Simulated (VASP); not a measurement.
# MgCdS2 (R-3m) in VASP: notebook

One crystal, MgCdS2, is run at these levels: PBE; tasks: single point, relaxation of cell and atoms.

Everything below comes from runs of VASP 6.6.1. Logs are shortened: lines on timing, memory, paths and dates and some standing lists are left out, and cuts for length are marked.

**1. Starting point**

It takes space group R-3m (No. 166, trigonal). Conventional cell: a = 3.799 Å, b = 3.799 Å, c = 18.609 Å, α = 90.00°, β = 90.00°, γ = 120.00°. Mg (site symmetry -3m) has 6 S at 2.64 Å as nearest neighbours. Cd (site symmetry -3m) has 6 S at 2.73 Å as nearest neighbours. S (site symmetry 3m) is surrounded by 3 Mg at 2.64 Å and 3 Cd at 2.73 Å.

The cell was built by a generator and needn't be a form met in nature.

**2. Single point, PBE**

The input, INCAR:

```
ALGO = Normal
EDIFF = 1E-6
ENCUT = 520
GGA = PE
ISIF = 2
ISMEAR = -1
LASPH = True
LCHARG = True
LELF = True
LREAL = False
LVHAR = True
LWAVE = False
NBANDS = 21
NELM = 100
PREC = Accurate
SIGMA = 0.02
```

The input, KPOINTS:

```
k-points
0
Gamma
  8 8 8
```

The input, POSCAR:

```
MgCdS2
1.0
    1.8992750214      1.0965469449      6.2028809269
   -1.8992750214      1.0965469449      6.2028809269
    0.0000000000     -2.1930938897      6.2028809269
Mg Cd S
1 1 2
Direct
    1.0000000000      0.0000000000      0.0000000000
    0.5000000000      0.5000000000      0.5000000000
    0.2543196228      0.2543196228      0.2543196228
    0.7456803772      0.7456803772      0.7456803772
```

Potentials or basis: VASP PAW PBE potentials, release 64 (Mg, Cd, S).

Run with:

```bash
$ cat potpaw_PBE.64/Mg/POTCAR potpaw_PBE.64/Cd/POTCAR potpaw_PBE.64/S/POTCAR > POTCAR
$ mpirun -np 1 vasp_std > vasp.out
```

OUTCAR:

```text
EDIFF = 1E-6
   ENCUT = 520
   GGA = PE
   ISIF = 2
   ISMEAR = -1
   LASPH = True
   LREAL = False
   NELM = 100
   PREC = Accurate

 ion  position               nearest neighbor table
   1  0.000  0.000  0.000-   4 2.64   3 2.64   4 2.64   4 2.64   3 2.64   3 2.64
   2  0.500  0.500  0.500-   3 2.73   4 2.73   3 2.73   3 2.73   4 2.73   4 2.73
   3  0.254  0.254  0.254-   1 2.64   1 2.64   1 2.64   2 2.73   2 2.73   2 2.73
   4  0.746  0.746  0.746-   1 2.64   1 2.64   1 2.64   2 2.73   2 2.73   2 2.73

  LATTYP: Found a trigonal (rhomboedric) cell.
 ALAT       =     6.5791635185
 COS(alpha) =     0.8333273472

  Lattice vectors:

 A1 = (   1.8992750214,   1.0965469449,   6.2028809269)
 A2 = (  -1.8992750214,   1.0965469449,   6.2028809269)
 A3 = (   0.0000000000,  -2.1930938897,   6.2028809269)

Analysis of symmetry for initial positions (statically):
=====================================================================
 Subroutine PRICEL returns:
 Original cell was already a primitive cell.

 Routine SETGRP: Setting up the symmetry group for a
 trigonal (rhombohedral) supercell.

 Subroutine GETGRP returns: Found 12 space group operations
 (whereof 12 operations were pure point group operations)
 out of a pool of 12 trial point group operations.

The static configuration has the point symmetry D_3d.

Analysis of symmetry for dynamics (positions and initial velocities):
=====================================================================
 Subroutine PRICEL returns:
 Original cell was already a primitive cell.

 Routine SETGRP: Setting up the symmetry group for a
 trigonal (rhombohedral) supercell.

 Subroutine GETGRP returns: Found 12 space group operations
 (whereof 12 operations were pure point group operations)
 out of a pool of 12 trial point group operations.

The dynamic configuration has the point symmetry D_3d.

 Subroutine INISYM returns: Found 12 space group operations
 (whereof 12 operations are pure point group operations),
 and found     1 'primitive' translations

----------------------------------------------------------------------------------------

                                     Primitive cell

  volume of cell :      77.5104

  direct lattice vectors                    reciprocal lattice vectors
     1.899275021  1.096546945  6.202880927     0.263258346  0.151992277  0.053738470
    -1.899275021  1.096546945  6.202880927    -0.263258346  0.151992277  0.053738470
     0.000000000 -2.193093890  6.202880927     0.000000000 -0.303984553  0.053738470

  length of vectors
     6.579163518  6.579163518  6.579163518     0.308697962  0.308697962  0.308697962

  position of ions in fractional coordinates (direct lattice)
     0.000000000  0.000000000  0.000000000
     0.500000000  0.500000000  0.500000000
     0.254319623  0.254319623  0.254319623
     0.745680377  0.745680377  0.745680377

  ion indices of the primitive-cell ions
   primitive index   ion index
                 1           1
                 2           2
                 3           3
                 4           4

----------------------------------------------------------------------------------------

 KPOINTS: k-points

Automatic generation of k-mesh.
 Grid dimensions read from file:
 generate k-points for:    8    8    8

 Generating k-lattice:

  Cartesian coordinates                     Fractional coordinates (reciprocal lattice)
     0.032907293  0.018999035  0.006717309     0.125000000  0.000000000 -0.000000000
    -0.032907293  0.018999035  0.006717309     0.000000000  0.125000000 -0.000000000
     0.000000000 -0.037998069  0.006717309    -0.000000000 -0.000000000  0.125000000

  Length of vectors
     0.038587245  0.038587245  0.038587245

  Shift w.r.t. Gamma in fractional coordinates (k-lattice)
     0.000000000  0.000000000  0.000000000

 Subroutine IBZKPT returns following result:
 ===========================================

 Found     65 irreducible k-points:

 Following reciprocal coordinates:
            Coordinates               Weight
  0.000000  0.000000  0.000000      1.000000
  0.125000  0.000000 -0.000000      6.000000
  0.250000  0.000000 -0.000000      6.000000
  0.375000 -0.000000 -0.000000      6.000000
  0.500000  0.000000 -0.000000      3.000000
  0.125000  0.125000 -0.000000      6.000000
[... 16 lines left out ...]
  0.250000  0.125000  0.125000      6.000000
  0.375000  0.125000  0.125000      6.000000
 [... further k-points ...]
   k-points           NKPTS =     65   k-points in BZ     NKDIM =     65   number of bands    NBANDS=     21
   number of dos      NEDOS =    301   number of ions     NIONS =      4
   total plane-waves  NPLWV = 125000
   dimension x,y,z NGX =    50 NGY =   50 NGZ =   50
   dimension x,y,z NGXF=   100 NGYF=  100 NGZF=  100
   ions per type =               1   1   2
   NGX,Y,Z   is equivalent  to a cutoff of  12.63, 12.63, 12.63 a.u.
   NGXF,Y,Z  is equivalent  to a cutoff of  25.27, 25.27, 25.27 a.u.
 SYSTEM =  unknown system
   PREC   = accura    normal or accurate (medium, high low for compatibility)
   ISTART =      0    job   : 0-new  1-cont  2-samecut
   ICHARG =      2    charge: 1-file 2-atom 10-const
   ISPIN  =      1    spin polarized calculation?
   LNONCOLLINEAR =      F non collinear calculations
   LSORBIT =      F    spin-orbit coupling
   LASPH  =      T    aspherical Exc in radial PAW
   ENCUT  =  520.0 eV  38.22 Ry    6.18 a.u.  12.23 12.23 12.23*2*pi/ulx,y,z
   NELM   =    100;   NELMIN=  2; NELMDL= -5     # of ELM steps
   EDIFF  = 0.1E-05   stopping-criterion for ELM
   LREAL  =      F    real-space projection
   EDIFFG = 0.1E-04   stopping-criterion for IOM
   NSW    =      0    number of steps for IOM
   IBRION =     -1    ionic relax: 0-MD 1-quasi-New 2-CG
   NFREE  =      0    steps in history (QN), initial steepest desc. (CG)
   ISIF   =      2    stress and relaxation
   ISYM   =      2    0-nonsym 1-usesym 2-fastsym
   POTIM  = 0.5000    time-step for ionic-motion
   TEBEG  =    0.0;   TEEND  =   0.0 temperature during run
   PSTRESS=    0.0 pullay stress
   NELECT =      26.0000    total number of electrons
   NUPDOWN=      -1.0000    fix difference up-down
   EMIN   =  10.00;   EMAX   =-10.00  energy-range for DOS
   EFERMI =   0.00;   METHOD = LEGACY
[... 12 lines left out ...]
   AEXX    =    0.0000 exact exchange contribution
   IVDW    =     0    specifies the selected vdW correction
   LEPSILON=     F    determine dielectric tensor
   LRPA    =     F    only Hartree local field effects (RPA)
 non-spin polarized calculation
  energy-cutoff  :      520.00
  volume of cell :       77.51
 maximum number of plane-waves:      2102
 NGX is ok and might be reduce to    50
   NGX = 25   NGY = 25   NGZ = 25

 number of electron      26.0000003 magnetization

 Free energy of the ion-electron system (eV)
  ---------------------------------------------------
  ext. energy  EPLUGINS =         0.00000000
  ---------------------------------------------------
  free energy    TOTEN  =       -14.29697124 eV

  energy without entropy =      -14.29697124  energy(sigma->0) =      -14.29697124

 E-fermi :   3.5322     XC(G=0):  -9.9924

 val. band max:        3.0990956489   @ k =   0.5000   0.5000   0.5000
 cond. band min:       4.4765808723   @ k =   0.5000   0.5000  -0.0000
 fundamental gap:      1.3774852233
 Fermi energy:         3.5322004879

 k-point     1 :       0.0000    0.0000    0.0000
  band No.  band energies     occupation
      1      -9.4881      2.00000
      2      -8.2994      2.00000
      3      -4.4784      2.00000
      4      -4.4784      2.00000
      5      -4.4685      2.00000
      6      -4.2274      2.00000
[... 13 lines left out ...]
     20      11.6152      0.00000
     21      12.3531      0.00000

 k-point     2 :       0.1250    0.0000   -0.0000
  band No.  band energies     occupation
      1      -9.3623      2.00000
      2      -8.2830      2.00000
      3      -4.4637      2.00000
      4      -4.4527      2.00000
      5      -4.4082      2.00000
      6      -4.2313      2.00000
[... 13 lines left out ...]
     20      11.7808      0.00000
     21      12.1966      0.00000

 k-point     3 :       0.2500    0.0000   -0.0000
  band No.  band energies     occupation
      1      -9.0290      2.00000
      2      -8.2372      2.00000
      3      -4.4485      2.00000
      4      -4.4165      2.00000
      5      -4.3006      2.00000
      6      -4.1993      2.00000
[... 13 lines left out ...]
     20      11.7897      0.00000
     21      11.9129      0.00000

 k-point     4 :       0.3750   -0.0000   -0.0000
  band No.  band energies     occupation
      1      -8.6426      2.00000
      2      -8.1773      2.00000
      3      -4.4520      2.00000
      4      -4.4180      2.00000
      5      -4.3075      2.00000
      6      -4.1246      2.00000
[... 13 lines left out ...]
     20      12.0166      0.00000
     21      12.0648      0.00000

 k-point     5 :       0.5000    0.0000   -0.0000
  band No.  band energies     occupation
      1      -8.4666      2.00000
      2      -8.1409      2.00000
      3      -4.4643      2.00000
      4      -4.4253      2.00000
      5      -4.3273      2.00000
      6      -4.0857      2.00000
[... 13 lines left out ...]
     20      12.1080      0.00000
     21      12.1420      0.00000

 k-point     6 :       0.1250    0.1250   -0.0000
  band No.  band energies     occupation
      1      -9.3503      2.00000
      2      -8.3026      2.00000
      3      -4.4525      2.00000
      4      -4.4472      2.00000
      5      -4.4207      2.00000
      6      -4.2312      2.00000
[... 13 lines left out ...]
     20      11.7329      0.00000
     21      12.2042      0.00000

 k-point     7 :       0.2500    0.1250   -0.0000
  band No.  band energies     occupation
      1      -9.1104      2.00000
      2      -8.2823      2.00000
      3      -4.4492      2.00000
      4      -4.4017      2.00000
      5      -4.3400      2.00000
      6      -4.2186      2.00000
[... 13 lines left out ...]
     20      11.6005      0.00000
     21      11.7773      0.00000
[... 291 lines left out ...]
      1      -8.2528      2.00000
      2      -8.2202      2.00000
      3      -4.3603      2.00000
      4      -4.3376      2.00000
      5      -4.2250      2.00000
      6      -4.1584      2.00000
[... 13 lines left out ...]
     20      12.4342      0.00000
     21      12.4766      0.00000

 k-point    21 :       0.5000    0.5000   -0.0000
  band No.  band energies     occupation
      1      -8.3151      2.00000
      2      -8.2991      2.00000
      3      -4.4816      2.00000
      4      -4.4185      2.00000
      5      -4.2587      2.00000
      6      -4.0856      2.00000
[... 13 lines left out ...]
     20      13.9396      0.00000
     21      15.1068      0.00000

 k-point    22 :       0.1250    0.1250    0.1250
  band No.  band energies     occupation
      1      -9.4528      2.00000
      2      -8.3593      2.00000
      3      -4.4780      2.00000
      4      -4.4780      2.00000
      5      -4.4584      2.00000
      6      -4.2273      2.00000
[... 13 lines left out ...]
     20      11.6423      0.00000
     21      12.1657      0.00000

 k-point    23 :       0.2500    0.1250    0.1250
  band No.  band energies     occupation
      1      -9.3084      2.00000
      2      -8.3666      2.00000
      3      -4.4788      2.00000
      4      -4.4520      2.00000
      5      -4.3920      2.00000
      6      -4.2338      2.00000
[... 13 lines left out ...]
     20      11.6975      0.00000
     21      11.8771      0.00000

 k-point    24 :       0.3750    0.1250    0.1250
  band No.  band energies     occupation
      1      -8.9774      2.00000
      2      -8.3007      2.00000
      3      -4.4734      2.00000
      4      -4.4156      2.00000
      5      -4.2962      2.00000
      6      -4.2249      2.00000
[... 13 lines left out ...]
     20      11.3346      0.00000
     21      12.3625      0.00000

 [... further k-points ...]
[... 5 lines left out ...]
  --------------------------------------------------------------------------------------
  -------------------------------------------------------------------------------------
  Total        0.0283523      0.0283523      0.0351760      0.0000000      0.0000000      0.0000000
  in kB        0.5860561      0.5860561      0.7271045      0.0000000      0.0000000      0.0000000
  external PRESSURE =       0.6330722 kB  Pullay stress =       0.0000000 kB

 VOLUME and BASIS-vectors are now :
 -----------------------------------------------------------------------------
  energy-cutoff  :      520.00
  volume of cell :       77.51
      direct lattice vectors                 reciprocal lattice vectors
     1.899275021  1.096546945  6.202880927     0.263258346  0.151992277  0.053738470
    -1.899275021  1.096546945  6.202880927    -0.263258346  0.151992277  0.053738470
     0.000000000 -2.193093890  6.202880927     0.000000000 -0.303984553  0.053738470

 POSITION                                       TOTAL-FORCE (eV/Angst)
 -----------------------------------------------------------------------------------
      0.00000      0.00000      0.00000        -0.000000      0.000000     -0.000000
      0.00000      0.00000      9.30432         0.000000      0.000000      0.000000
      0.00000      0.00000      4.73254         0.000000      0.000000      0.043805
      0.00000      0.00000     13.87610         0.000000     -0.000000     -0.043805
 -----------------------------------------------------------------------------------
    total drift:                                0.000000      0.000000      0.000000

  FREE ENERGIE OF THE ION-ELECTRON SYSTEM (eV)
  ---------------------------------------------------
  free  energy   TOTEN  =       -14.2969712416 eV

  energy  without entropy=      -14.2969712416  energy(sigma->0) =      -14.29697124
```

It took 2.5 min on 1 thread of Intel Xeon 6975P-C (Granite Rapids), shared host; peak memory 0.41 GiB.

Results:

```yaml
Free_energy: -14.2970 eV
Pressure: 0.1 GPa
Largest_force: 0.044 eV/Å
Band_gap_on_the_k_mesh: 1.38 eV, indirect (least direct gap 1.55 eV)
```

Forces in eV/Å, atoms in the order of the input:
```
Mg   0.000  0.000  0.000
Cd   0.000  0.000  0.000
S    0.000  0.000  0.044
S    0.000  0.000 -0.044
```

Levels at points of the mesh, in eV from the valence-band top:
```tsv
k point	band 10	band 11	band 12	band 13	band 14	band 15	band 16	band 17
(0.00, 0.00, 0.00)	-0.33	-0.33	-0.31	-0.31	2.07	4.04	6.41	6.41
(0.50, 0.00, 0.00)	-2.25	-1.75	-1.30	-0.98	3.09	3.90	6.21	6.83
(0.50, 0.50, 0.00)	-1.84	-1.82	-0.24	-0.17	1.38	3.99	5.27	6.39
(0.50, 0.50, 0.50)	-0.66	-0.66	0.00	0.00	4.00	4.22	6.94	7.37
```

**3. Relaxation of cell and atoms, PBE**

This run uses another cell than the first one, of 16.47 Å³/atom, 0.850 times its volume.

The input, INCAR:

```
ALGO = Normal
EDIFF = 1E-7
EDIFFG = -0.005
ENCUT = 600
GGA = PE
IBRION = 2
ISIF = 3
ISMEAR = -1
LASPH = True
LCHARG = False
LREAL = False
LWAVE = False
NELM = 100
NSW = 80
PREC = Accurate
SIGMA = 0.02
```

KPOINTS is that of step 2.

The input, POSCAR:

```
MgCdS2
1.0
    1.7990535996      1.0386840800      5.8756844519
   -1.7990535996      1.0386840800      5.8756844519
    0.0000000000     -2.0773681600      5.8756844519
Mg Cd S
1 1 2
Direct
    1.0000000000      0.0000000000      0.0000000000
    0.5000000000      0.5000000000      0.5000000000
    0.2500000000      0.2500000000      0.2500000000
    0.7500000000      0.7500000000      0.7500000000
```

Potentials or basis: VASP PAW PBE potentials, release 64 (Mg, Cd, S).

Run with:

```bash
$ cat potpaw_PBE.64/Mg/POTCAR potpaw_PBE.64/Cd/POTCAR potpaw_PBE.64/S/POTCAR > POTCAR
$ mpirun -np 1 vasp_std > vasp.out
```

Run time: 11 min. Hardware: 1 thread of Intel Xeon 6975P-C (Granite Rapids), shared host; peak memory 0.44 GiB.

Results (log left out):

```
Free energy                            : -14.2944 eV
Relaxed volume                         : 19.39 Å³/atom
Relaxed cell                           : a = 6.579 Å, b = 6.579 Å, c = 6.579 Å, α = 33.57°, β = 33.57°, γ = 33.57°
Space group after relaxing (to 0.05 Å) : R-3m (No. 166)
Energy gained by relaxing              : 167.2 meV/atom
Ionic steps                            : 8
Pressure after relaxing                : 0.0 GPa
Band gap on the k mesh                 : 1.38 eV, indirect (least direct gap 1.54 eV)
```

The path:
```tsv
step	energy change (eV)	largest force (eV/Å)	pressure (GPa)	volume (Å³)
1	0.0000	1.3411	18.46	65.88
2	-0.5062	0.0549	-5.84	85.67
3	-0.6548	0.3371	-0.33	78.11
4	-0.6637	0.2091	-0.12	77.80
5	-0.6687	0.0074	0.22	77.32
6	-0.6687	0.0141	0.21	77.34
7	-0.6689	0.0044	-0.11	77.67
8	-0.6689	0.0015	0.00	77.56
```

Final structure:
```
Mg Cd S
1.0
     1.89990    1.09691    6.20288
    -1.89990    1.09691    6.20288
     0.00000   -2.19382    6.20288
Mg Cd S
1 1 2
Direct
  0.00000 0.00000 0.00000
  0.50000 0.50000 0.50000
  0.25457 0.25457 0.25457
  0.74543 0.74543 0.74543
```

Levels at points of the mesh, in eV from the valence-band top:
```csv
k point,band 11,band 12,band 13,band 14,band 15,band 16
"(0.00, 0.00, 0.00)",-0.33,-0.32,-0.32,2.06,4.05,6.42
"(0.50, 0.00, 0.00)",-1.75,-1.29,-0.99,3.09,3.90,6.22
"(0.50, 0.50, 0.00)",-1.81,-0.24,-0.17,1.38,3.99,5.27
"(0.50, 0.50, 0.50)",-0.66,0.00,0.00,4.00,4.22,6.91
```

Caveat: the volume moved by over 15 % at a fixed basis, so the end points are rough.

**4. Single point, PBE, non-collinear spin, zero start, spin-orbit coupling**

This run uses another cell than the first one, of 19.02 Å³/atom, 0.981 times its volume.

The input, INCAR:

```
PREC = Accurate ; ENCUT = 520
EDIFF = 1E-6 ; ISMEAR = 0
SIGMA = 0.01 ; LREAL = False
LASPH = True ; NELM = 150
ALGO = Normal ; ISIF = 2
LWAVE = False ; LCHARG = False
MAGMOM = 0 0 0 0 0 0 0 0 0 0 0 0 ; LORBIT = 11
LSORBIT = True ; GGA_COMPAT = False
LORBMOM = True ; GGA = PE
NBANDS = 40
```

The input, KPOINTS:

```
regular mesh
0
Gamma
  8 8 8
```

The input, POSCAR:

```
MgCdS2
1.0
    1.8867760224      1.0893306444      6.1682546517
   -1.8867760224      1.0893306444      6.1682546517
    0.0000000000     -2.1786612888      6.1682546517
Mg Cd S
1 1 2
Direct
    1.0000000000      0.0000000000      0.0000000000
    0.5000000000      0.5000000000      0.5000000000
    0.2541074849      0.2541074849      0.2541074849
    0.7458925151      0.7458925151      0.7458925151
```

Run with:

```bash
$ cat potpaw_PBE.64/Mg/POTCAR potpaw_PBE.64/Cd/POTCAR potpaw_PBE.64/S/POTCAR > POTCAR
$ mpirun -np 1 vasp_ncl > vasp.out
```

Run time: 12 min. Hardware: 1 thread of Intel Xeon 6975P-C (Granite Rapids), shared host; peak memory 0.97 GiB.

Results (log left out):

```
Free energy                                           : -14.3172 eV
Pressure                                              : 1.5 GPa
Largest force                                         : 0.097 eV/Å
Net moment                                            : 0.00 μB per cell
Valence electrons inside the program's atomic spheres : Mg 0.30; Cd 10.22; S 3.77
```

Forces in eV/Å, atoms in the order of the input:
```
Mg   0.000  0.000  0.000
Cd   0.000  0.000  0.000
S    0.000  0.000  0.097
S    0.000  0.000 -0.097
```

Stress tensor (GPa, compression positive):
```
1.52 0.00 0.00
0.00 1.52 0.00
0.00 0.00 1.45
```

Moments on the atoms (μB; x, y, z):
```
Mg  0.00 0.00 0.00
Cd  0.00 0.00 0.00
S   0.00 0.00 0.00
S   0.00 0.00 0.00
```

**5. The runs side by side**

| task | spin | cell | cutoff (eV) | smearing | gap on the mesh (eV) | pressure (GPa) | largest force (eV/Å) |
| --- | --- | --- | --- | --- | --- | --- | --- |
| single point | off | R-3m, 19.38 Å³/atom | 520 | fermi-dirac 0.02 eV | 1.38 | 0.1 | 0.04 |
| relaxation of cell and atoms | off | relaxed | 600 | fermi-dirac 0.02 eV | 1.38 | 0.0 | - |
| single point | non-collinear, zero start, SOC | R-3m, 19.02 Å³/atom | 520 | gaussian 0.01 eV | - | 1.5 | 0.10 |

Alike in all rows: level PBE; potentials or basis VASP PAW PBE potentials, release 64 (Mg, Cd, S); k mesh 8 × 8 × 8.

Caveats: the volume moved by over 15 % at a fixed basis, so the end points are rough (some runs).

Absolute energies hang on the potentials; compare differences alone.
